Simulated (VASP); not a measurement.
Level of theory: PBE GGA, VASP's PBE PAW potentials (set 64) (plane waves; VASP 6.6.1).

Input for VASP

### INCAR
```
LREAL=.FALSE.   ! projection in real space or not
SYSTEM=HgS
NELM=100
LCHARG=.FALSE.
EDIFF=1E-6   ! SCF stop (eV)
SIGMA=0.05   ! width (eV)
ALGO=Normal
ISMEAR=0   ! Gaussian
ENCUT=520   ! plane-wave cut-off (eV)
LMAXMIX=6   ! l cut-off of mixed one-centre charges
GGA=PE   ! PBE
LWAVE=.TRUE.
PREC=Accurate
LASPH=.TRUE.   ! aspherical one-centre terms
```

**POSCAR**
```
HgS
1
    0.0000000000     3.0002722796     3.0002722796
    3.0002722796     0.0000000000     3.0002722796
    3.0002722796     3.0002722796     0.0000000000
Hg S
1 1
Direct
  0.0000000000   0.0000000000   0.0000000000
  0.2500000000   0.2500000000   0.2500000000
```

File KPOINTS:
```
Automatic mesh
0
gamma
 6 6 6
0 0 0
```

POTCAR, in this order: Hg S (PBE.64 set). Program: vasp_std.

Output

**OSZICAR**
```
       N       E                     dE             d eps       ncg     rms          rms(c)
DAV:   1     0.116062699484E+03    0.11606E+03   -0.89146E+03   424   0.126E+03
DAV:   2     0.460107775098E+00   -0.11560E+03   -0.10946E+03   466   0.285E+02
DAV:   3    -0.495542265936E+01   -0.54155E+01   -0.53872E+01   486   0.629E+01
DAV:   4    -0.500041525638E+01   -0.44993E-01   -0.44982E-01   486   0.589E+00
DAV:   5    -0.500107962015E+01   -0.66436E-03   -0.66435E-03   486   0.712E-01    0.925E+00
DAV:   6    -0.455818030052E+01    0.44290E+00   -0.94510E-01   614   0.149E+01    0.718E+00
DAV:   7    -0.455300444532E+01    0.51759E-02   -0.17389E-01   426   0.343E+00    0.345E+00
DAV:   8    -0.455123946704E+01    0.17650E-02   -0.18901E-02   451   0.201E+00    0.269E-01
DAV:   9    -0.455085422145E+01    0.38525E-03   -0.30774E-03   466   0.924E-01    0.899E-02
DAV:  10    -0.455088644826E+01   -0.32227E-04   -0.28507E-04   436   0.213E-01    0.740E-02
DAV:  11    -0.455089142495E+01   -0.49767E-05   -0.22594E-05   471   0.391E-02    0.774E-02
DAV:  12    -0.455089137122E+01    0.53732E-07   -0.24535E-07   248   0.469E-03
   1 F= -.45508914E+01 E0= -.45507128E+01  d E =-.357089E-03
```

File OUTCAR:
```
------------------------ aborting loop because EDIFF is reached ----------------------------------------
  FORCE on cell =-STRESS in cart. coord.  units (eV):
  Direction    XX          YY          ZZ          XY          YZ          ZX
  --------------------------------------------------------------------------------------
  Total        0.0349697      0.0349697      0.0349697      0.0000000      0.0000000     -0.0000000
  in kB        1.0372664      1.0372664      1.0372664      0.0000000      0.0000000     -0.0000000
  external PRESSURE =       1.0372664 kB  Pullay stress =       0.0000000 kB
  volume of cell :       54.01
      direct lattice vectors                 reciprocal lattice vectors
     0.000000000  3.000272280  3.000272280    -0.166651541  0.166651541  0.166651541
     3.000272280  0.000000000  3.000272280     0.166651541 -0.166651541  0.166651541
     3.000272280  3.000272280  0.000000000     0.166651541  0.166651541 -0.166651541
  FREE ENERGIE OF THE ION-ELECTRON SYSTEM (eV)
  ---------------------------------------------------
  free  energy   TOTEN  =        -4.5508913712 eV

  energy  without entropy=       -4.5505342825  energy(sigma->0) =       -4.55071283
```
(Selected blocks of OUTCAR.)

**OUTCAR**
```
 val. band max:        1.3891546957   @ k =   0.0000   0.0000   0.0000

 cond. band min:       2.3745872017   @ k =   0.1667   0.0000   0.0000


 Fermi energy:         1.4043831165

 k-point     1 :       0.0000    0.0000    0.0000
  band No.  band energies     occupation
      1     -11.3463      2.00000
      2      -5.2656      2.00000
      3      -5.2656      2.00000
      4      -5.2656      2.00000
      5      -4.5021      2.00000
      6      -4.5021      2.00000
      7       0.8430      2.00000
      8       1.3892      1.33334
      9       1.3892      1.33333
     10       1.3892      1.33333
     11       7.5191      0.00000
     12       7.5191      0.00000
     13       7.5191      0.00000

 k-point     2 :       0.1667    0.0000    0.0000
  band No.  band energies     occupation
      1     -11.2357      2.00000
      2      -5.2121      2.00000
      3      -5.2121      2.00000
      4      -5.2039      2.00000
      5      -4.5037      2.00000
      6      -4.5037      2.00000
      7      -0.5265      2.00000
      8       1.1680      2.00000
      9       1.1680      2.00000
     10       2.3746      0.00000
     11       6.9942      0.00000
     12       7.8244      0.00000
     13       7.8244      0.00000

 k-point     3 :       0.3333    0.0000    0.0000
  band No.  band energies     occupation
      1     -11.0065      2.00000
      2      -5.1218      2.00000
      3      -5.1218      2.00000
      4      -4.8560      2.00000
      5      -4.4774      2.00000
      6      -4.4774      2.00000
      7      -2.3076      2.00000
      8       0.7503      2.00000
      9       0.7503      2.00000
     10       2.8997      0.00000
     11       7.4199      0.00000
     12       8.1709      0.00000
     13       8.1709      0.00000

 k-point     4 :       0.5000    0.0000    0.0000
  band No.  band energies     occupation
      1     -10.8882      2.00000
      2      -5.0889      2.00000
      3      -5.0889      2.00000
...
```

Unless said otherwise, spin-orbit coupling is left out, though it shifts the bands of the heavy elements here.

The compound is HgS in the zinc blende structure, metacinnabar; cinnabar is the stable form. It was relaxed first, which changed the volume by +8 %. The k-mesh is coarse (spacing up to 0.30 per Å, 2π included), so the numbers may not be converged in it.
